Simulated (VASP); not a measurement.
Calculation: revPBE GGA + U (Dudarev), VASP's PBE PAW potentials (set 64) (plane waves; VASP 6.6.1).

Input for VASP

INCAR:
```
SYSTEM = FeO
PREC = Accurate
ENCUT = 400
EDIFF = 1E-6
NELM = 100
ALGO = Normal
LREAL = .FALSE.
LASPH = .TRUE.
ISMEAR = 0
SIGMA = 0.02
GGA = RE
LMAXMIX = 4
LWAVE = .FALSE.
LCHARG = .FALSE.
ISIF = 3
ISPIN = 2
MAGMOM = 4.0 -4.0 0.0 0.0
LORBIT = 11
LDAU = .TRUE.
LDAUTYPE = 2
LDAUL = 2 -1
LDAUU = 5.3 0
LDAUJ = 0 0
IBRION = 2
NSW = 50
EDIFFG = -0.01
```

**POSCAR**
```
FeO
1
    4.2936280000     2.1468140000     2.1468140000
    2.1468140000     4.2936280000     2.1468140000
    2.1468140000     2.1468140000     4.2936280000
Fe O
2 2
Direct
  0.0000000000   0.0000000000   0.0000000000
  0.5000000000   0.5000000000   0.5000000000
  0.2500000000   0.2500000000   0.2500000000
  0.7500000000   0.7500000000   0.7500000000
```

### KPOINTS
```
Automatic mesh
0
Gamma
7 7 7
0 0 0
```

POTCAR, in this order: Fe O (PBE.64 set). Program: vasp_std.

The run wrote:

### OSZICAR
```
       N       E                     dE             d eps       ncg     rms          rms(c)
DAV:   1     0.237615665715E+03    0.23762E+03   -0.12144E+04  3216   0.157E+03
DAV:   2     0.109176187055E+02   -0.22670E+03   -0.22036E+03  3178   0.376E+02
DAV:   3    -0.267482894497E+02   -0.37666E+02   -0.36591E+02  4516   0.164E+02
DAV:   4    -0.282944737392E+02   -0.15462E+01   -0.15154E+01  4250   0.350E+01
DAV:   5    -0.283483682813E+02   -0.53895E-01   -0.53113E-01  4338   0.488E+00    0.247E+01
DAV:   6    -0.231882138772E+02    0.51602E+01   -0.71846E+01  5558   0.131E+02    0.317E+01
DAV:   7    -0.233524662863E+02   -0.16425E+00   -0.57263E+00  4182   0.464E+01    0.167E+01
DAV:   8    -0.234662239202E+02   -0.11376E+00   -0.23261E+00  5262   0.196E+01    0.108E+01
DAV:   9    -0.235742091741E+02   -0.10799E+00   -0.54047E-01  5104   0.973E+00    0.130E+00
DAV:  10    -0.236172198079E+02   -0.43011E-01   -0.12068E-01  5280   0.749E+00    0.446E-01
DAV:  11    -0.236274215569E+02   -0.10202E-01   -0.24354E-02  4574   0.213E+00    0.305E-01
DAV:  12    -0.236314785494E+02   -0.40570E-02   -0.39147E-03  4804   0.134E+00    0.193E-01
DAV:  13    -0.236341712237E+02   -0.26927E-02   -0.56136E-03  4782   0.847E-01    0.108E-01
DAV:  14    -0.236346291505E+02   -0.45793E-03   -0.18602E-03  4684   0.530E-01    0.612E-02
DAV:  15    -0.236346969139E+02   -0.67763E-04   -0.13359E-04  4034   0.125E-01    0.353E-02
DAV:  16    -0.236347406929E+02   -0.43779E-04   -0.13182E-04  4772   0.114E-01    0.131E-02
DAV:  17    -0.236347427263E+02   -0.20333E-05   -0.89084E-06  4142   0.344E-02    0.574E-03
DAV:  18    -0.236347435621E+02   -0.83584E-06   -0.84669E-06  4090   0.329E-02
   1 F= -.23634744E+02 E0= -.23634351E+02  d E =-.236347E+02  mag=    -0.0000
       N       E                     dE             d eps       ncg     rms          rms(c)
DAV:   1    -0.238379021687E+02   -0.20316E+00   -0.68190E+00  3208   0.389E+01    0.364E+00
DAV:   2    -0.236501859963E+02    0.18772E+00   -0.62382E-01  3220   0.107E+01    0.276E+00
DAV:   3    -0.236524043473E+02   -0.22184E-02   -0.66446E-02  4536   0.374E+00    0.152E+00
DAV:   4    -0.236474978257E+02    0.49065E-02   -0.34341E-03  5344   0.119E+00    0.911E-01
DAV:   5    -0.236456970374E+02    0.18008E-02   -0.20010E-03  4912   0.574E-01    0.158E-01
DAV:   6    -0.236458052835E+02   -0.10825E-03   -0.28653E-04  3846   0.246E-01    0.361E-02
DAV:   7    -0.236458172785E+02   -0.11995E-04   -0.32308E-05  4172   0.676E-02    0.237E-02
DAV:   8    -0.236458238942E+02   -0.66157E-05   -0.71055E-06  4294   0.379E-02    0.111E-02
DAV:   9    -0.236458271848E+02   -0.32907E-05   -0.63251E-06  3626   0.360E-02    0.466E-03
DAV:  10    -0.236458276210E+02   -0.43614E-06   -0.12281E-06  2040   0.211E-02
   2 F= -.23645828E+02 E0= -.23645427E+02  d E =-.110841E-01  mag=     0.0000
       N       E                     dE             d eps       ncg     rms          rms(c)
DAV:   1    -0.236753564782E+02   -0.29529E-01   -0.85962E-01  3224   0.136E+01    0.129E+00
DAV:   2    -0.236511922353E+02    0.24164E-01   -0.81916E-02  3476   0.378E+00    0.929E-01
DAV:   3    -0.236513989178E+02   -0.20668E-03   -0.84859E-03  4532   0.144E+00    0.519E-01
DAV:   4    -0.236508363209E+02    0.56260E-03   -0.42659E-04  5226   0.357E-01    0.294E-01
DAV:   5    -0.236506273193E+02    0.20900E-03   -0.22040E-04  4738   0.197E-01    0.480E-02
DAV:   6    -0.236506441215E+02   -0.16802E-04   -0.32304E-05  3706   0.797E-02    0.134E-02
DAV:   7    -0.236506455960E+02   -0.14745E-05   -0.43877E-06  3818   0.220E-02    0.748E-03
DAV:   8    -0.236506461495E+02   -0.55348E-06   -0.55972E-07  1950   0.124E-02
   3 F= -.23650646E+02 E0= -.23650248E+02  d E =-.159026E-01  mag=    -0.0000
       N       E                     dE             d eps       ncg     rms          rms(c)
DAV:   1    -0.236627516564E+02   -0.12106E-01   -0.73339E-01  3168   0.867E+00    0.815E-01
DAV:   2    -0.236564261391E+02    0.63255E-02   -0.18743E-02  4160   0.201E+00    0.542E-01
DAV:   3    -0.236566066551E+02   -0.18052E-03   -0.21883E-03  4228   0.794E-01    0.321E-01
DAV:   4    -0.236560974818E+02    0.50917E-03   -0.34158E-04  4344   0.350E-01    0.123E-01
DAV:   5    -0.236560470291E+02    0.50453E-04   -0.14863E-04  4252   0.142E-01    0.493E-02
DAV:   6    -0.236560530542E+02   -0.60251E-05   -0.11706E-05  4130   0.465E-02    0.131E-02
DAV:   7    -0.236560539578E+02   -0.90361E-06   -0.29796E-06  3680   0.201E-02
   4 F= -.23656054E+02 E0= -.23655662E+02  d E =-.540781E-02  mag=     0.0000
       N       E                     dE             d eps       ncg     rms          rms(c)
DAV:   1    -0.236588560829E+02   -0.28030E-02   -0.20550E-01  3168   0.460E+00    0.434E-01
DAV:   2    -0.236570565617E+02    0.17995E-02   -0.52886E-03  4174   0.107E+00    0.289E-01
DAV:   3    -0.236571102676E+02   -0.53706E-04   -0.61684E-04  4204   0.415E-01    0.170E-01
DAV:   4    -0.236569676593E+02    0.14261E-03   -0.95377E-05  4404   0.184E-01    0.662E-02
DAV:   5    -0.236569526655E+02    0.14994E-04   -0.43076E-05  4356   0.771E-02    0.260E-02
DAV:   6    -0.236569544449E+02   -0.17794E-05   -0.31920E-06  3116   0.260E-02    0.696E-03
DAV:   7    -0.236569547790E+02   -0.33402E-06   -0.99609E-07  2020   0.114E-02
   5 F= -.23656955E+02 E0= -.23656566E+02  d E =-.630863E-02  mag=    -0.0000
```

**OUTCAR**
```
------------------------ aborting loop because EDIFF is reached ----------------------------------------
  FORCE on cell =-STRESS in cart. coord.  units (eV):
  Direction    XX          YY          ZZ          XY          YZ          ZX
  --------------------------------------------------------------------------------------
  Total       -0.0323681     -0.0323681     -0.0323681      0.0117095      0.0117095      0.0117095
  in kB       -1.2887310     -1.2887310     -1.2887310      0.4662102      0.4662102      0.4662102
  external PRESSURE =      -1.2887310 kB  Pullay stress =       0.0000000 kB
  volume of cell :       40.24
      direct lattice vectors                 reciprocal lattice vectors
     4.359973285  2.222057668  2.222057668     0.349691403 -0.118053906 -0.118053906
     2.222057668  4.359973285  2.222057668    -0.118053906  0.349691403 -0.118053906
     2.222057668  2.222057668  4.359973285    -0.118053906 -0.118053906  0.349691403
 POSITION                                       TOTAL-FORCE (eV/Angst)
 -----------------------------------------------------------------------------------
      0.00000      0.00000      0.00000         0.000000     -0.000000     -0.000000
      4.40204      4.40204      4.40204         0.000000     -0.000000     -0.000000
      2.20102      2.20102      2.20102         0.000000      0.000000      0.000000
      6.60307      6.60307      6.60307        -0.000000     -0.000000     -0.000000
 -----------------------------------------------------------------------------------
    total drift:                                0.000000     -0.000000      0.000000
  FREE ENERGIE OF THE ION-ELECTRON SYSTEM (eV)
  ---------------------------------------------------
  free  energy   TOTEN  =       -23.6569547790 eV

  energy  without entropy=      -23.6561775328  energy(sigma->0) =      -23.65656616

 total charge

# of ion       s       p       d       tot
------------------------------------------
    1        0.287   0.359   6.113   6.760
    2        0.287   0.359   6.113   6.760
    3        1.585   3.483   0.000   5.068
    4        1.585   3.483   0.000   5.068
--------------------------------------------------
tot          3.745   7.684  12.227  23.656

 magnetization (x)

# of ion       s       p       d       tot
------------------------------------------
    1        0.011   0.009   3.766   3.786
    2       -0.011  -0.009  -3.766  -3.786
    3        0.000   0.000   0.000   0.000
    4        0.000   0.000   0.000   0.000
--------------------------------------------------
tot          0.000   0.000   0.000   0.000

 reached required accuracy - stopping structural energy minimisation
```
(Selected blocks of OUTCAR.)

**CONTCAR**
```
FeO
   1.00000000000000
     4.3599732849084827    2.2220576676659514    2.2220576676659514
     2.2220576676659514    4.3599732849084827    2.2220576676659514
     2.2220576676659514    2.2220576676659514    4.3599732849084827
  Fe              O
     2     2
Direct
     0.0000000000000000    0.0000000000000000    0.0000000000000000
     0.5000000000000000    0.5000000000000000    0.5000000000000000
     0.2500000000000000    0.2500000000000000    0.2500000000000000
     0.7500000000000000    0.7500000000000000    0.7500000000000000
```

File OUTCAR:
```
 val. band max:        6.2446897143   @ k =   0.2857   0.2857   0.1429

 cond. band min:       6.3356896209   @ k =  -0.2857   0.4286   0.1429


 Fermi energy:         6.2509010755

 spin component 1

 k-point     1 :       0.0000    0.0000    0.0000
  band No.  band energies     occupation
      1     -14.0778      1.00000
      2     -12.9775      1.00000
      3      -2.4842      1.00000
      4      -1.2186      1.00000
      5      -1.2186      1.00000
      6       0.4500      1.00000
      7       0.4500      1.00000
      8       0.6707      1.00000
      9       2.7868      1.00000
     10       2.9804      1.00000
     11       2.9804      1.00000
     12       3.3594      1.00000
     13       3.3596      1.00000
     14       6.0471      1.00000
     15       6.0480      1.00000
     16       6.7992      0.00000
     17       8.6851      0.00000
     18       9.7692      0.00000

 k-point     2 :       0.1429    0.0000    0.0000
  band No.  band energies     occupation
      1     -13.8969      1.00000
      2     -12.9600      1.00000
      3      -2.1835      1.00000
      4      -1.2509      1.00000
      5      -1.1413      1.00000
      6       0.1677      1.00000
      7       0.3845      1.00000
      8       0.6668      1.00000
      9       1.9518      1.00000
     10       2.3499      1.00000
     11       2.7963      1.00000
     12       3.4100      1.00000
     13       3.4719      1.00000
     14       5.9945      1.00000
     15       6.2305      0.92552
     16       7.8877      0.00000
     17       8.8124      0.00000
     18       9.6425      0.00000

 k-point     3 :       0.2857   -0.0000   -0.0000
  band No.  band energies     occupation
      1     -13.4665      1.00000
      2     -12.9086      1.00000
      3      -1.7935      1.00000
      4      -1.0527      1.00000
      5      -0.9594      1.00000
      6      -0.8359      1.00000
      7       0.4287      1.00000
...
```

At this cut-off the stress carries a Pulay error, which pulls relaxed volumes low.

The structure is a typed FeO crystal. This run relaxes it. Symmetry was kept, so distortions that lower it aren't found. The k-mesh is coarse (spacing up to 0.35 per Å, 2π included), so the numbers may not be converged in it. The run is one of a series of settings (EDIFFG = -0.01, IBRION = 2, ISIF = 3, NSW = 50 against the base run), some of them coarse on purpose. A gapless solution with U can be a metastable orbital state.
